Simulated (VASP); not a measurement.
# Si48C48N (a cell with a defect) in VASP: single point with PBEsol

Aim: the single point of Si48C48N (a cell with a defect) with PBEsol.

All numbers are computed with VASP 6.6.1; they aren't measurements. Logs are shortened: lines on timing, memory, paths and dates and some standing lists are left out, and cuts for length are marked.

**1. The cell of the first run**

The cell holds a defect, 97 atoms: a = 9.234 Å, b = 10.663 Å, c = 10.076 Å, α = 90.00°, β = 90.00°, γ = 90.00°.

**2. Single point, PBEsol**

Input file INCAR:

```
SYSTEM = Si48C48N
ALGO = Normal ; EDIFF = 1E-6
ENCUT = 520 ; GGA = PS
GGA_COMPAT = .False. ; ISIF = 2
ISMEAR = -1 ; ISYM = 0
LASPH = .True. ; LCHARG = .False.
LREAL = Auto ; LWAVE = .False.
NBANDS = 248 ; NELECT = 388.0
NELM = 120 ; PREC = Accurate
SIGMA = 0.05
```

Input file KPOINTS:

```
Automatic mesh
0
Gamma
  1 1 1
  0.25 0.25 0.25
```

Input file POSCAR:

```
Si48C48N
1.0
    9.2342040000      0.0000000000      0.0000000000
    0.0000000000     10.6627400000      0.0000000000
    0.0000000000      0.0000000000     10.0759470000
Si C N
48 48 1
Direct
    0.9970370000      0.9996460000      0.4995020000
    0.3326470000      0.9989580000      0.5000850000
    0.1695270000      0.2428570000      0.4998270000
    0.0118440000      0.4758590000      0.5081540000
    0.6612020000      0.0049060000      0.4987490000
    0.4994960000      0.2506030000      0.4994040000
    0.3365850000      0.4971330000      0.4996290000
    0.1849330000      0.7558900000      0.5162400000
    0.8327680000      0.2485730000      0.4992170000
    0.6691040000      0.5004380000      0.4989690000
    0.4970110000      0.7508360000      0.4992850000
    0.8124060000      0.7638230000      0.4938500000
    0.9983890000      0.1661690000      0.2491190000
    0.3317260000      0.1657210000      0.2495630000
    0.1667610000      0.4150520000      0.2483460000
    0.9850970000      0.6683220000      0.2262560000
    0.6641240000      0.1674220000      0.2484100000
    0.4993910000      0.4163840000      0.2490890000
    0.3285590000      0.6660860000      0.2480450000
    0.1625810000      0.9146800000      0.2502010000
    0.8331030000      0.4168210000      0.2494370000
    0.6613080000      0.6668470000      0.2459800000
    0.4966480000      0.9166560000      0.2485730000
    0.8284320000      0.9190340000      0.2457370000
    0.1659840000      0.0820270000      0.7501890000
    0.9997170000      0.3287340000      0.7523880000
    0.4985660000      0.0840520000      0.7497950000
    0.3328480000      0.3324310000      0.7498760000
    0.1690830000      0.5819910000      0.7525450000
    0.0003580000      0.8341340000      0.7487250000
    0.8318040000      0.0828460000      0.7494000000
    0.6661900000      0.3329890000      0.7492830000
    0.5003930000      0.5828990000      0.7492950000
    0.3369800000      0.8353760000      0.7552470000
    0.8335100000      0.5820680000      0.7465170000
    0.6654360000      0.8341150000      0.7458000000
    0.9979730000      0.9995830000      0.9990270000
    0.3315010000      0.0003540000      0.0009810000
    0.1658800000      0.2486270000      0.9997650000
    0.9992580000      0.4983080000      0.9968960000
    0.6637780000      0.0004020000      0.9976100000
    0.4984730000      0.2501300000      0.9992410000
    0.3329890000      0.4992500000      0.9998420000
    0.1649250000      0.7499900000      0.9978310000
    0.8313710000      0.2491520000      0.9999790000
    0.6662190000      0.4997050000      0.9983220000
    0.4984980000      0.7497460000      0.9989200000
    0.8280740000      0.7515950000      0.9916660000
    0.9975680000      0.9994730000      0.1867650000
    0.3294050000      0.9991390000      0.1880350000
    0.1652120000      0.2489090000      0.1866130000
    0.9991770000      0.4988620000      0.1850150000
    0.6621110000      0.0011210000      0.1849100000
    0.4976760000      0.2501440000      0.1865250000
    0.3324500000      0.4995780000      0.1872740000
    0.1603130000      0.7485310000      0.1861740000
    0.8317210000      0.2499400000      0.1872700000
    0.6661670000      0.4998000000      0.1864100000
    0.4950340000      0.7500470000      0.1858070000
    0.8215060000      0.7544870000      0.1757260000
    0.9985950000      0.9997430000      0.6863360000
    0.3328680000      0.9995300000      0.6874500000
    0.1666050000      0.2480230000      0.6872080000
    0.0021340000      0.4960870000      0.6924600000
    0.6648110000      0.0008840000      0.6855790000
    0.4994100000      0.2501860000      0.6866260000
    0.3337630000      0.4992190000      0.6866510000
    0.1718910000      0.7513920000      0.6982110000
    0.8325710000      0.2491650000      0.6866180000
    0.6668760000      0.4997430000      0.6856920000
    0.4991860000      0.7496340000      0.6861730000
    0.8357160000      0.7492170000      0.6794500000
    0.9998150000      0.1653360000      0.4372190000
    0.3351650000      0.1633430000      0.4374430000
    0.1761750000      0.4062040000      0.4361620000
    0.0439320000      0.6421280000      0.4735910000
    0.6646660000      0.1692050000      0.4363010000
    0.5028510000      0.4166700000      0.4369460000
    0.3341290000      0.6640720000      0.4364320000
    0.1636670000      0.9140240000      0.4394340000
    0.8372760000      0.4168010000      0.4380890000
    0.6589860000      0.6671350000      0.4351140000
    0.4976900000      0.9162900000      0.4368930000
    0.8260200000      0.9249960000      0.4345040000
    0.1649190000      0.0822630000      0.9376550000
    0.9988020000      0.3311330000      0.9386710000
    0.4974390000      0.0837910000      0.9373110000
    0.3317960000      0.3330110000      0.9375440000
    0.1664760000      0.5824620000      0.9387490000
    0.9975790000      0.8331520000      0.9357160000
    0.8313740000      0.0828580000      0.9372230000
    0.6656040000      0.3331140000      0.9371810000
    0.4992220000      0.5830340000      0.9371900000
    0.3328320000      0.8340210000      0.9407760000
    0.8327390000      0.5834520000      0.9345470000
    0.6628280000      0.8342830000      0.9322000000
    0.9422020000      0.6861470000      0.3935730000
```

Potentials or basis: VASP PAW PBE potentials, release 64 (Si, C, N).

Run with:

```console
$ cat potpaw_PBE.64/Si/POTCAR potpaw_PBE.64/C/POTCAR potpaw_PBE.64/N/POTCAR > POTCAR
$ mpirun -np 1 vasp_std > vasp.out
```

OUTCAR:

```text
SYSTEM = Si48C48N
   EDIFF = 1E-6
   ENCUT = 520
   GGA = PS
   ISIF = 2
   ISMEAR = -1
   ISYM = 0
   LASPH = .True.
   LREAL = Auto
   NELECT = 388.0
   NELM = 120
   PREC = Accurate

 ion  position               nearest neighbor table
   1  0.997  1.000  0.500-  73 1.88  61 1.88  84 1.89  80 1.89  12 3.04   3 3.04   9 3.06  30 3.07
                            31 3.07  20 3.08  13 3.09  25 3.10   2 3.10   5 3.10  24 3.11   8 3.13
   2  0.333  0.999  0.500-  74 1.86  83 1.87  62 1.89  80 1.90   8 2.93   3 3.01   5 3.03  11 3.05
                            23 3.08  27 3.08  25 3.08  14 3.09   6 3.09   1 3.10  20 3.10  34 3.11
   3  0.170  0.243  0.500-  75 1.86  74 1.86  73 1.88  63 1.89   4 2.88   2 3.01   1 3.04  14 3.05
                             6 3.05  25 3.05  28 3.09  13 3.09   9 3.11   7 3.12  26 3.13  15 3.13
   4  0.012  0.476  0.508-  76 1.83  75 1.84  81 1.87  64 1.87   3 2.88  26 2.92   9 2.94   7 3.01
                            15 3.05  29 3.07  35 3.12
   5  0.661  0.005  0.499-  84 1.86  77 1.86  65 1.88  83 1.89  12 2.93   6 3.02   2 3.03   9 3.04
                            17 3.06  27 3.06  36 3.08  23 3.09  31 3.09   1 3.10  11 3.10  24 3.12
   6  0.499  0.251  0.499-  77 1.87  78 1.88  74 1.89  66 1.89   5 3.02   7 3.03   3 3.05   9 3.08
                            32 3.08  18 3.08  17 3.08  28 3.08  27 3.09  10 3.09  14 3.09   2 3.09
   7  0.337  0.497  0.500-  78 1.87  75 1.88  67 1.88  79 1.89   4 3.01   6 3.03  18 3.06  10 3.07
                            28 3.07  33 3.07  11 3.08   8 3.10  15 3.10  19 3.11  29 3.12   3 3.12
   8  0.185  0.756  0.516-  76 1.83  68 1.84  80 1.87  79 1.87  11 2.89  34 2.91   2 2.93  30 3.01
                            29 3.02   7 3.10   1 3.13
   9  0.833  0.249  0.499-  77 1.88  73 1.89  69 1.89  81 1.90   4 2.94   5 3.04   1 3.06  13 3.08
                             6 3.08  31 3.08  10 3.08  32 3.09  21 3.09  17 3.09  26 3.10   3 3.11
  10  0.669  0.500  0.499-  70 1.88  78 1.88  82 1.89  81 1.89  35 3.05  21 3.07   7 3.07   9 3.08
                             6 3.09  32 3.09  33 3.09  18 3.10  12 3.10  22 3.11  11 3.11
  11  0.497  0.751  0.499-  82 1.86  83 1.87  79 1.88  71 1.88   8 2.89  12 2.92   2 3.05  36 3.06
                            23 3.08   7 3.08  33 3.09  22 3.10   5 3.10  19 3.11  34 3.11  10 3.11
  12  0.812  0.764  0.494-  97 1.77  84 1.82  82 1.85  72 1.89  76 2.51  11 2.92   5 2.93  36 2.97
                            24 3.00   1 3.04  22 3.04  10 3.10
  13  0.998  0.166  0.249-  51 1.88  49 1.89  57 1.89  73 1.90  24 3.07  15 3.08   9 3.08  45 3.08
                            21 3.08  14 3.08  39 3.08  20 3.08  37 3.08   1 3.09  17 3.09   3 3.09
  14  0.332  0.166  0.250-  50 1.88  51 1.89  54 1.89  74 1.89   3 3.05  23 3.06  38 3.06  15 3.06
                            17 3.07  39 3.08  13 3.08   2 3.09  18 3.09  42 3.09   6 3.09  20 3.10
  15  0.167  0.415  0.248-  51 1.88  55 1.88  75 1.90  52 1.90   4 3.05  14 3.06  19 3.07  39 3.07
                            43 3.07  18 3.07  13 3.08  21 3.08  40 3.10   7 3.10   3 3.13
  16  0.985  0.668  0.226-  97 1.74  60 1.84  52 1.86  56 1.87  76 2.57  48 2.91  40 2.94  44 2.97
                            22 3.00  21 3.04  24 3.05  20 3.11
  17  0.664  0.167  0.248-  54 1.88  57 1.88  53 1.89  77 1.89  24 3.05  18 3.06   5 3.06  45 3.07
                            42 3.07  14 3.07   6 3.08  21 3.08  13 3.09  23 3.09  41 3.09   9 3.09
  18  0.499  0.416  0.249-  54 1.88  55 1.88  58 1.89  78 1.89  17 3.06  22 3.06   7 3.06  15 3.07
                            43 3.07  42 3.08   6 3.08  21 3.08  14 3.09  46 3.09  19 3.09  10 3.10
  19  0.329  0.666  0.248-  55 1.88  59 1.89  56 1.89  79 1.90  20 3.06  15 3.07  43 3.07  44 3.07
                            22 3.07  23 3.09  47 3.09  18 3.09  11 3.11   7 3.11
[... 401 lines left out ...]
   AEXX    =    0.0000 exact exchange contribution
   IVDW    =     0    specifies the selected vdW correction
   LEPSILON=     F    determine dielectric tensor
   LRPA    =     F    only Hartree local field effects (RPA)
 non-spin polarized calculation
  energy-cutoff  :      520.00
  volume of cell :      992.10
 maximum number of plane-waves:     26706
 NGX is ok and might be reduce to    70
   NGX = 35   NGY = 39   NGZ = 37

 number of electron     388.0000008 magnetization

 Free energy of the ion-electron system (eV)
  ---------------------------------------------------
  ext. energy  EPLUGINS =         0.00000000
  ---------------------------------------------------
  free energy    TOTEN  =      -777.88016581 eV

  energy without entropy =     -777.87802971  energy(sigma->0) =     -777.87909776

 E-fermi :   8.7362     XC(G=0): -11.5306

 val. band max:        8.4268825473   @ k =   0.2500   0.2500   0.2500
 cond. band min:       9.0552619709   @ k =  -0.2500   0.2500  -0.2500
 fundamental gap:      0.6283794236
 Fermi energy:         8.7362225203

 k-point     1 :       0.2500    0.2500    0.2500
  band No.  band energies     occupation
      1     -10.5435      2.00000
      2      -7.0504      2.00000
      3      -6.5859      2.00000
      4      -6.4780      2.00000
      5      -6.3112      2.00000
      6      -5.9664      2.00000
[... 825 lines left out ...]
    205      11.7902      0.00000
    206      11.8181      0.00000
 [bands above 206 left out]

------------------------ aborting loop because EDIFF is reached ----------------------------------------

  FORCE on cell =-STRESS in cart. coord.  units (eV):
  Direction    XX          YY          ZZ          XY          YZ          ZX
  --------------------------------------------------------------------------------------
  -------------------------------------------------------------------------------------
  Total        4.4038996      6.5196769      4.5732165     -8.0634432     -1.4852510      7.0886917
  in kB        7.1120341     10.5288878      7.3854708    -13.0219779     -2.3985914     11.4478127
  external PRESSURE =       8.3421309 kB  Pullay stress =       0.0000000 kB

 VOLUME and BASIS-vectors are now :
 -----------------------------------------------------------------------------
  energy-cutoff  :      520.00
  volume of cell :      992.10
      direct lattice vectors                 reciprocal lattice vectors
     9.234204000  0.000000000  0.000000000     0.108293037  0.000000000  0.000000000
     0.000000000 10.662740000  0.000000000     0.000000000  0.093784524  0.000000000
     0.000000000  0.000000000 10.075947000     0.000000000  0.000000000  0.099246254

 POSITION                                       TOTAL-FORCE (eV/Angst)
 -----------------------------------------------------------------------------------
      9.20684     10.65897      5.03296        -0.010427     -0.002129      0.004152
      3.07173     10.65163      5.03883        -0.019921     -0.006299      0.008314
      1.56545      2.58952      5.03623        -0.019279     -0.009365      0.009292
      0.10937      5.07396      5.12013        -0.035586      0.009023      0.022996
      6.10567      0.05231      5.02537        -0.028374      0.009318      0.007338
      4.61245      2.67211      5.03197        -0.021129      0.001385      0.003598
[... 89 lines left out ...]
      6.12069      8.89574      9.39280         0.004328     -0.004216      0.013098
      8.70049      7.31621      3.96562        -0.098041      0.057142     -0.021917
 -----------------------------------------------------------------------------------
    total drift:                                0.030609     -0.010821      0.121315

  FREE ENERGIE OF THE ION-ELECTRON SYSTEM (eV)
  ---------------------------------------------------
  free  energy   TOTEN  =      -777.8801658139 eV

  energy  without entropy=     -777.8780297081  energy(sigma->0) =     -777.87909776
```

Run time: 43 min. Hardware: 1 thread of Intel Xeon 8259CL, shared host; peak memory 1.2 GiB.

Results:

```
Free energy   : -777.8802 eV
Largest force : 0.161 eV/Å
```

Forces on the atoms (eV/Å):
```
Si  -0.010 -0.002  0.004
Si  -0.020 -0.006  0.008
Si  -0.019 -0.009  0.009
Si  -0.036  0.009  0.023
Si  -0.028  0.009  0.007
Si  -0.021  0.001  0.004
Si  -0.026  0.010  0.007
Si  -0.012 -0.036 -0.023
Si  -0.016 -0.001  0.006
Si  -0.023 -0.009 -0.004
Si   0.000  0.031  0.022
Si  -0.024 -0.047 -0.030
Si   0.010 -0.006 -0.002
Si   0.010 -0.001  0.002
Si   0.011 -0.001  0.000
Si   0.007  0.008  0.026
Si   0.001  0.000  0.004
Si   0.001 -0.003  0.005
Si   0.006 -0.002 -0.013
Si   0.003 -0.007  0.005
Si   0.010 -0.006  0.003
Si  -0.005  0.003  0.028
Si   0.008 -0.006 -0.004
Si   0.009 -0.007 -0.002
Si  -0.010 -0.004 -0.002
Si  -0.011  0.006 -0.001
Si  -0.011  0.000 -0.007
Si  -0.002 -0.002 -0.003
Si  -0.011 -0.005 -0.003
Si  -0.006  0.000 -0.007
Si   0.001 -0.004 -0.004
Si  -0.009 -0.004 -0.002
Si  -0.008 -0.008 -0.005
Si  -0.023  0.003  0.011
Si   0.000 -0.005 -0.005
Si   0.011 -0.012 -0.021
Si   0.005 -0.003 -0.004
Si   0.003 -0.003  0.006
Si   0.007  0.001  0.002
Si   0.007 -0.002 -0.017
Si   0.002  0.000 -0.002
Si  -0.004  0.001 -0.002
Si  -0.004 -0.001 -0.003
Si   0.008 -0.002 -0.003
Si   0.006  0.000 -0.002
Si   0.003  0.000 -0.007
Si  -0.007 -0.002 -0.003
Si   0.010  0.003 -0.006
C   -0.021  0.005  0.002
C   -0.009 -0.004 -0.008
C   -0.014  0.004  0.004
C   -0.013  0.000  0.030
C   -0.008  0.002  0.009
C   -0.011  0.001 -0.001
C    0.000  0.003  0.005
C   -0.001 -0.002  0.006
C   -0.001 -0.001  0.002
C   -0.006  0.001  0.009
C   -0.007 -0.002  0.026
C   -0.015 -0.001  0.011
C    0.012  0.002  0.001
C    0.014  0.002 -0.005
C    0.010 -0.003 -0.004
C    0.014 -0.015 -0.007
C    0.012  0.002  0.006
C    0.011  0.001 -0.007
C    0.015  0.004  0.003
C    0.015  0.005 -0.002
C    0.014  0.001  0.000
C    0.013  0.001  0.007
C    0.018 -0.008 -0.006
C    0.012 -0.008 -0.001
C    0.002  0.011 -0.006
C    0.019 -0.002 -0.012
C    0.010  0.005 -0.010
C    0.157 -0.036 -0.004
C    0.014  0.021 -0.021
C    0.009  0.010 -0.003
C   -0.063  0.002  0.042
C    0.007  0.008 -0.011
C    0.002 -0.002 -0.005
C    0.066  0.008 -0.052
C    0.005 -0.009  0.000
C    0.011  0.012 -0.017
C    0.010  0.011  0.006
C   -0.007  0.008 -0.004
C   -0.007 -0.002  0.004
C   -0.007  0.005 -0.001
C    0.004  0.008  0.005
C   -0.010  0.003  0.008
C   -0.002  0.002  0.006
C    0.003  0.010  0.002
C    0.000 -0.001  0.004
C    0.016  0.003 -0.012
C    0.005  0.003  0.008
C    0.004 -0.004  0.013
N   -0.098  0.057 -0.022
```

Levels at points of the mesh, in eV from the Fermi level:
```
           k point  band 191  band 192  band 193  band 194  band 195  band 196  band 197  band 198
(0.25, 0.25, 0.25)     -1.15     -0.94     -0.73     -0.31      0.32      1.89      2.01      2.26
```

Caveat: the k points lie up to 0.68 Å⁻¹ apart; the cell carries a net charge on a neutralising background, which shifts energy and pressure; the cell is charged against a uniform background, so pressure and absolute levels hang on convention; the PAW data sets were made with another functional, which shifts forces and pressure a little.
